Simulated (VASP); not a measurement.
VASP runs on FeI2 (space group P-3m1) share one base input (LDA (Ceperley-Alder, Perdew-Zunger), plane waves, VASP's LDA PAW potentials (set 64)) and change the settings named in each case.

### INCAR
```
ALGO = Normal
EDIFF = 1E-6
ENCUT = 300
ISIF = 2
ISMEAR = 0
ISPIN = 2
LASPH = .TRUE.
LCHARG = .FALSE.
LMAXMIX = 4
LORBIT = 11
LREAL = .FALSE.
LWAVE = .FALSE.
NELM = 100
PREC = Accurate
SIGMA = 0.136
SYSTEM = FeI2
```

File POSCAR:
```
FeI2
4.0662370
  1.0000000000   0.0000000000   0.0000000000
 -0.4999998770   0.8660252710   0.0000000000
  0.0000000000   0.0000000000   1.7437714526
Fe I
1 2
direct
  0.0000000000   0.0000000000   0.0000000000
  0.3333330000   0.6666670000   0.2271600000
  0.6666670000   0.3333330000   0.7728400000
```

**KPOINTS**
```
Automatic
0
G
  6 6 3
```

POTCAR, in this order: Fe I (LDA.64 set). Program: vasp_std. The INCAR's line for the spin-polarised start is left out here.

```csv
change,E(σ→0) (eV/atom),pressure (GPa),largest force (eV/Å),moment (μB),−TS (eV)
base run,-4.3184,-4.47,0.519,4.00,-0.0435
"GGA = PS, POTCAR Fe I (PBE.64 set)",-4.1653,-2.82,0.360,4.00,-0.0365
"GGA_COMPAT = .FALSE., ISPIN removed, ISYM = 0, LNONCOLLINEAR = .TRUE., LSORBIT = .TRUE., another spin-polarised start, program vasp_ncl",-4.4164,-4.47,0.509,-,-0.0441
KPOINTS 2×2×1 Γ-centred mesh,-4.0592,-2.75,0.647,3.85,-0.0398
"LDAU = .TRUE., LDAUJ = 0 0, LDAUL = 2 -1, LDAUTYPE = 2, LDAUU = 1.0 0",-4.1196,…,…,4.00,…
```

**Question.** Fill in the missing entries.

**Answer.** 
- LDAU = .TRUE., LDAUJ = 0 0, LDAUL = 2 -1, LDAUTYPE = 2, LDAUU = 1.0 0, pressure (GPa): -4.07
- LDAU = .TRUE., LDAUJ = 0 0, LDAUL = 2 -1, LDAUTYPE = 2, LDAUU = 1.0 0, largest force (eV/Å): 0.494
- LDAU = .TRUE., LDAUJ = 0 0, LDAUL = 2 -1, LDAUTYPE = 2, LDAUU = 1.0 0, −TS (eV): -0.0364

Energies of different potentials or functionals have different zeros.  Every run starts ferromagnetic, the only order that a cell with one Fe atom allows along a single axis; FeI2's true ground state is antiferromagnetic. Unless said otherwise, spin-orbit coupling is left out, though it shifts the bands of the heavy elements here. At 300 eV the pressure can carry a Pulay error.

Left out are runs that ran out of time, are held back, or changed the cell or the kind of run, fixed moments of cells without a moment, rows past the twelfth, gaps on odd meshes, pressures of charged cells and columns that move by less than the noise.

The structure comes from a computed database's FeI2 entry (P-3m1); how it stands against other phases isn't given here. The cell was not relaxed at this level, forces remain on its atoms, its lattice was scaled by up to 2.5 %.
